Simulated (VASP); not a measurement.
Method: rev-vdW-DF2, VASP's PBE PAW potentials (set 64) (plane waves; VASP).

Input for VASP

**INCAR**
```
! general
SYSTEM   = Mg2Si
PREC     = Accurate
ENCUT    = 520
LREAL    = .False.
LASPH    = .True.

! electronic loop
EDIFF    = 1E-7
NELM     = 100
ALGO     = Normal

! smearing
ISMEAR   = 0
SIGMA    = 0.05

! functional
GGA      = MK
LUSE_VDW = .True.
AGGAC    = 0.0
PARAM1   = 0.1234568
PARAM2   = 0.7114
ZAB_VDW  = -1.8867

! ions
ISIF     = 2

! output
LWAVE    = .False.
LCHARG   = .False.
```

POSCAR:
```
Mg2Si
1
    0.0000000000     3.1043745625     3.1043745625
    3.1043745625     0.0000000000     3.1043745625
    3.1043745625     3.1043745625     0.0000000000
Mg Si
2 1
Direct
  0.2500000000   0.2500000000   0.2500000000
  0.7500000000   0.7500000000   0.7500000000
  0.0000000000   0.0000000000   0.0000000000
```

### KPOINTS
```
Automatic mesh
0
Gamma
6 6 6
0 0 0
```

POTCAR, in this order: Mg Si (PBE.64 set). Program: vasp_std.

Question: Estimate the energy per atom (σ→0), pressure, band gap (on the k-mesh).

Answer: 
energy per atom (σ→0): -1.798 eV/atom
band gap (on the k-mesh): 0.14 eV
pressure: 3.86 GPa

File OSZICAR:
```
...
DAV:   7    -0.539153505797E+01    0.65483E-01   -0.43458E-01   312   0.304E+00    0.963E-01
DAV:   8    -0.539407594520E+01   -0.25409E-02   -0.10224E-02   288   0.885E-01    0.194E-01
DAV:   9    -0.539406443790E+01    0.11507E-04   -0.11399E-04   376   0.745E-02    0.126E-01
DAV:  10    -0.539411307872E+01   -0.48641E-04   -0.13204E-04   288   0.755E-02    0.328E-02
DAV:  11    -0.539410987957E+01    0.31992E-05   -0.60899E-06   312   0.134E-02    0.165E-02
DAV:  12    -0.539410893459E+01    0.94498E-06   -0.74377E-06   280   0.131E-02    0.332E-03
DAV:  13    -0.539410895479E+01   -0.20204E-07   -0.20317E-07   312   0.335E-03
   1 F= -.53941090E+01 E0= -.53940537E+01  d E =-.110530E-03
```

The compound is Mg2Si in the antifluorite structure. This cell is one point of a volume scan, at 0.94 of the reference volume.
